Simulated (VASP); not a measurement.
Given:

```xyz
3
Lattice="0.0000 2.8136 2.7584 2.8136 0.0000 2.7584 2.8136 2.8136 0.0000" Properties=species:S:1:pos:R:3 pbc="T T T"
Ca     2.8136     2.8136     0.0000
F      1.4068     1.4068     1.3792
F      4.2204     4.2204     4.1376
```

Computed with PBE GGA, VASP's PBE PAW potentials (set 64) (plane waves; VASP). Settings: 600 eV cut-off, 8×8×8 Γ-centred mesh, Gaussian smearing of 0.050 eV, potentials Ca_sv F.

Give the stress tensor in GPa (positive for a compressed cell).

```
-3.70   0.00   0.00
 0.00  -3.70   0.00
 0.00   0.00  -1.55
```
The pressure is its mean diagonal, -2.98 GPa.

The compound is CaF2 in the fluorite structure. This cell was strained or had an atom moved on purpose.
